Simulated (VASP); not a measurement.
Computed with PBE GGA, VASP's PBE PAW potentials (set 64) (plane waves; VASP).

VASP ran on this input.

KPOINTS:
```
Regular mesh
0
gamma
 4 4 1
0 0 0
```

File POSCAR:
```
Ge(111) with 2 SiH3
1
    8.1458700000     0.0000000000     0.0000000000
   -4.0729350000     7.0545300000     0.0000000000
    0.0000000000     0.0000000000    30.3779970000
Ge H Si
32 10 2
Direct
  0.0006117056   0.0002883118   0.2990284338
  0.1665853512   0.3332969790   0.3257057019
  0.1671934604   0.3336134258   0.4078860966
  0.3337705675   0.1669741666   0.4354785855
  0.3335021679   0.1667754169   0.5177000836
  0.0004848813   0.0002033506   0.5460123418
  0.9938384994   0.9961044733   0.6283559563
  0.1660414697   0.3323365717   0.6545903910
  0.0006117056   0.5002883118   0.2990284338
  0.1665853512   0.8332969790   0.3257057019
  0.1671934604   0.8336134258   0.4078860966
  0.3337705675   0.6669741666   0.4354785855
  0.3335021679   0.6667754169   0.5177000836
  0.0004848813   0.5002033506   0.5460123418
  0.9938384994   0.4961044733   0.6283559563
  0.1660414697   0.8323365717   0.6545903910
  0.5002126455   0.0001258269   0.2996488520
  0.6678502769   0.3339380203   0.3256267186
  0.6669572125   0.3334250135   0.4077545569
  0.8340452941   0.1669368468   0.4352936643
  0.8354787320   0.1676399302   0.5176718246
  0.5035930470   0.0015856706   0.5448684299
  0.5006008734   0.0004932334   0.6281379918
  0.6610080683   0.3305246503   0.6573116116
  0.5002126455   0.5001258269   0.2996488520
  0.6678502769   0.8339380203   0.3256267186
  0.6669572125   0.8334250135   0.4077545569
  0.8340452941   0.6669368468   0.4352936643
  0.8354787320   0.6676399302   0.5176718246
  0.5035930470   0.5015856706   0.5448684299
  0.5006008734   0.5004932334   0.6281379918
  0.6610080683   0.8305246503   0.6573116116
  0.0003096229   0.0001500565   0.2474206174
  0.0003096229   0.5001500565   0.2474206174
  0.5002777849   0.0001443481   0.2480436850
  0.5002777849   0.5001443481   0.2480436850
  0.0942193551   0.9540181033   0.7520470133
  0.0409802242   0.6419503657   0.7520049784
  0.3656223117   0.9073682922   0.7516856397
  0.0942193551   0.4540181033   0.7520470133
  0.0409802242   0.1419503657   0.7520049784
  0.3656223117   0.4073682922   0.7516856397
  0.1679424483   0.8339909464   0.7345198262
  0.1679424483   0.3339909464   0.7345198262
```

INCAR:
```
SYSTEM = Ge(111) with 2 SiH3
PREC = Normal
ENCUT = 450
EDIFF = 1E-6
NELM = 100
ALGO = Normal
LREAL = Auto
LASPH = .TRUE.
ISMEAR = 0
SIGMA = 0.05
GGA = PE
LMAXMIX = 4
LWAVE = .FALSE.
LCHARG = .FALSE.
NELMIN = 4
LDIPOL = .TRUE.
IDIPOL = 3
DIPOL = 0.5 0.5 0.5
SYMPREC = 1E-4
LVHAR = .TRUE.
LORBIT = 11
```

POTCAR, in this order: Ge H Si (PBE.64 set). Program: vasp_std. Read from the step before: WAVECAR.

What VASP printed:

OSZICAR:
```
       N       E                     dE             d eps       ncg     rms          rms(c)
DAV:   1    -0.184734721452E+03   -0.18473E+03   -0.79707E-05  2536   0.521E-02    0.108E-02
DAV:   2    -0.184734739144E+03   -0.17693E-04   -0.19084E-04  2616   0.103E-01    0.143E-02
DAV:   3    -0.184734689659E+03    0.49485E-04   -0.59113E-05  2432   0.580E-02    0.229E-03
DAV:   4    -0.184734689391E+03    0.26781E-06   -0.90589E-06  2272   0.713E-03
   1 F= -.18473469E+03 E0= -.18473015E+03  d E =-.907450E-02
```

**OUTCAR**
```
------------------------ aborting loop because EDIFF is reached ----------------------------------------
  FORCE on cell =-STRESS in cart. coord.  units (eV):
  Direction    XX          YY          ZZ          XY          YZ          ZX
  --------------------------------------------------------------------------------------
  Total        2.8826312      4.7589721     -0.7794939     -1.7911893     -0.3520758     -0.7566074
  in kB        2.6456657      4.3677628     -0.7154160     -1.6439454     -0.3231336     -0.6944108
  external PRESSURE =       2.0993375 kB  Pullay stress =       0.0000000 kB
  volume of cell :     1745.68
      direct lattice vectors                 reciprocal lattice vectors
     8.145870000  0.000000000  0.000000000     0.122761596  0.070876444  0.000000000
    -4.072935000  7.054530000  0.000000000     0.000000000  0.141752888  0.000000000
     0.000000000  0.000000000 30.377997000     0.000000000  0.000000000  0.032918563
 POSITION                                       TOTAL-FORCE (eV/Angst)
 -----------------------------------------------------------------------------------
      0.00381      0.00203      9.08388        -0.012525      0.001470      0.045133
     -0.00051      2.35125      9.89429         0.006604      0.001415      0.050789
      0.00315      2.35349     12.39076        -0.004253      0.005327     -0.096363
      2.03878      1.17792     13.22897         0.016543     -0.003163     -0.022922
      2.03740      1.17652     15.72669         0.009362     -0.008598      0.058168
      0.00312      0.00143     16.58676        -0.003170     -0.016358     -0.050884
      4.03861      7.02705     19.08820        -0.065133     -0.031322      0.036634
     -0.00103      2.34448     19.88514        -0.007523     -0.019284     -0.024722
     -2.03266      3.52930      9.08388        -0.012525      0.001470      0.045133
     -2.03698      5.87852      9.89429         0.006604      0.001415      0.050789
     -2.03332      5.88075     12.39076        -0.004253      0.005327     -0.096363
      0.00231      4.70519     13.22897         0.016543     -0.003163     -0.022922
      0.00093      4.70379     15.72669         0.009362     -0.008598      0.058168
     -2.03335      3.52870     16.58676        -0.003170     -0.016358     -0.050884
      6.07508      3.49978     19.08820        -0.065133     -0.031322      0.036634
     -2.03750      5.87174     19.88514        -0.007523     -0.019284     -0.024722
      4.07415      0.00089      9.10273         0.010449      0.006897      0.034726
      4.08011      2.35578      9.89189         0.006547      0.003969      0.052357
      4.07493      2.35216     12.38677         0.020867      0.012208     -0.041687
      6.11410      1.17766     13.22335        -0.038251     -0.026710      0.033907
      6.12291      1.18262     15.72583         0.048364      0.033776      0.027169
      4.09575      0.01119     16.55201        -0.041107     -0.018434      0.032166
      4.07582      0.00348     19.08157         0.043910      0.029697      0.012120
      4.03828      2.33170     19.96781        -0.003584      0.003007     -0.014853
      2.03769      3.52815      9.10273         0.010449      0.006897      0.034726
      2.04365      5.88304      9.89189         0.006547      0.003969      0.052357
      2.03846      5.87942     12.38677         0.020867      0.012208     -0.041687
      4.07763      4.70493     13.22335        -0.038251     -0.026710      0.033907
      4.08645      4.70989     15.72583         0.048364      0.033776      0.027169
      2.05928      3.53845     16.55201        -0.041107     -0.018434      0.032166
      2.03935      3.53074     19.08157         0.043910      0.029697      0.012120
      2.00181      5.85896     19.96781        -0.003584      0.003007     -0.014853
      0.00191      0.00106      7.51614         0.003085      0.001540     -0.032962
     -2.03456      3.52832      7.51614         0.003085      0.001540     -0.032962
      4.07461      0.00102      7.53507         0.001837      0.000942     -0.030045
      2.03814      3.52828      7.53507         0.001837      0.000942     -0.030045
     -3.11816      6.73015     22.84568         0.010236      0.082823     -0.013180
     -2.28080      4.52866     22.84440        -0.096099     -0.116571      0.026913
     -0.71734      6.40106     22.83470        -0.058231     -0.099747     -0.063769
     -1.08169      3.20288     22.84568         0.010236      0.082823     -0.013180
     -0.24434      1.00139     22.84440        -0.096099     -0.116571      0.026913
      1.31913      2.87379     22.83470        -0.058231     -0.099747     -0.063769
     -2.02875      5.88341     22.31324         0.152073      0.157117     -0.018697
      0.00771      2.35615     22.31324         0.152073      0.157117     -0.018697
 -----------------------------------------------------------------------------------
    total drift:                                0.029858      0.014218      0.019885
  FREE ENERGIE OF THE ION-ELECTRON SYSTEM (eV)
  ---------------------------------------------------
  free  energy   TOTEN  =      -184.7346893910 eV

  energy  without entropy=     -184.7256148888  energy(sigma->0) =     -184.73015214

 total charge

# of ion       s       p       d       tot
------------------------------------------
    1        1.112   1.279   0.067   2.459
    2        1.126   1.228   0.054   2.408
    3        1.134   1.208   0.054   2.397
    4        1.139   1.199   0.054   2.393
    5        1.144   1.194   0.053   2.391
    6        1.142   1.191   0.054   2.387
    7        1.138   1.191   0.054   2.383
    8        1.120   1.246   0.053   2.419
    9        1.112   1.279   0.067   2.459
   10        1.126   1.228   0.054   2.408
   11        1.134   1.208   0.054   2.397
   12        1.139   1.199   0.054   2.393
   13        1.144   1.194   0.053   2.391
   14        1.142   1.191   0.054   2.387
   15        1.138   1.191   0.054   2.383
   16        1.120   1.246   0.053   2.419
   17        1.111   1.282   0.067   2.460
   18        1.125   1.230   0.054   2.409
   19        1.132   1.210   0.054   2.396
   20        1.135   1.202   0.054   2.392
   21        1.136   1.205   0.054   2.395
   22        1.148   1.172   0.054   2.375
   23        1.140   1.187   0.054   2.381
   24        1.201   1.079   0.039   2.319
   25        1.111   1.282   0.067   2.460
   26        1.125   1.230   0.054   2.409
   27        1.132   1.210   0.054   2.396
   28        1.135   1.202   0.054   2.392
   29        1.136   1.205   0.054   2.395
   30        1.148   1.172   0.054   2.375
   31        1.140   1.187   0.054   2.381
   32        1.201   1.079   0.039   2.319
   33        0.528   0.011   0.000   0.539
   34        0.528   0.011   0.000   0.539
   35        0.528   0.011   0.000   0.539
   36        0.528   0.011   0.000   0.539
   37        0.576   0.016   0.000   0.592
   38        0.577   0.015   0.000   0.592
   39        0.563   0.013   0.000   0.576
   40        0.576   0.016   0.000   0.592
...
```
(Selected blocks of OUTCAR.)

This is a static run, converged electronically, on a geometry that is not fully relaxed: forces reach 0.22 eV/Å. It was run without spin polarisation, though two Ge atoms of the top face carry no SiH3 and have dangling bonds, so a magnetic or buckled state may lie lower.

The cell is a thin slab with vacuum, built from Ge (diamond).
